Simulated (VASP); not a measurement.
VASP runs on Co (hcp) share one base input (PBE GGA, plane waves, VASP's PBE PAW potentials (set 64)) and change the settings named in each case.

**KPOINTS**
```
Automatic mesh
0
Gamma
15 15 8
0 0 0
```

File POSCAR:
```
Co
2.5213090
  0.5029026589  -0.8643430853   0.0000000000
  0.5029026589   0.8643430853   0.0000000000
  0.0000000000   0.0000000000   1.5862256471
Co
2
Cart
  0.5029026589   0.2881149380   0.3965564118
  0.5304627304  -0.2881149380   1.1896692353
```

**INCAR**
```
SYSTEM = Co
PREC = Accurate
ENCUT = 400
EDIFF = 1E-6
NELM = 100
ALGO = Normal
LREAL = .FALSE.
LASPH = .TRUE.
ISMEAR = 1
SIGMA = 0.1
GGA = PE
LMAXMIX = 4
ISPIN = 2
MAGMOM = 1.8 1.8
LORBIT = 10
LWAVE = .FALSE.
LCHARG = .FALSE.
ISIF = 2
```

POTCAR, in this order: Co (PBE.64 set). Program: vasp_std.

```tsv
change	E(σ→0) (eV/atom)	pressure (GPa)	largest force (eV/Å)	moment (μB)	−TS (eV)	irreducible k-points
base run	-7.0288	-4.33	0.171	3.26	0.0000	565
KPOINTS 4×4×2 Γ-centred mesh	-7.0093	-2.81	0.267	3.31	0.0005	20
KPOINTS 5×5×3 Γ-centred mesh	-7.0115	-2.01	0.172	3.58	0.0028	26
KPOINTS 9×9×5 Γ-centred mesh	-7.0238	-5.80	0.136	3.07	-0.0002	123
KPOINTS 11×11×6 Γ-centred mesh	-7.0293	-5.57	0.174	3.10	-0.0007	244
KPOINTS 13×13×7 Γ-centred mesh	-7.0282	-4.70	0.169	3.22	-0.0007	340
KPOINTS 14×14×7 Γ-centred mesh	-7.0253	-4.41	0.163	3.26	-0.0003	400
```

Left out are runs that ran out of time, are held back, or changed the cell or the kind of run, fixed moments of cells without a moment, rows past the twelfth, gaps on odd meshes, pressures of charged cells and columns that move by less than the noise.

The compound is Co in the hcp structure. The cell was not relaxed at this level, it is distorted from the ideal structure. The spin order is the one that the start imposed; others were not tried in this run.
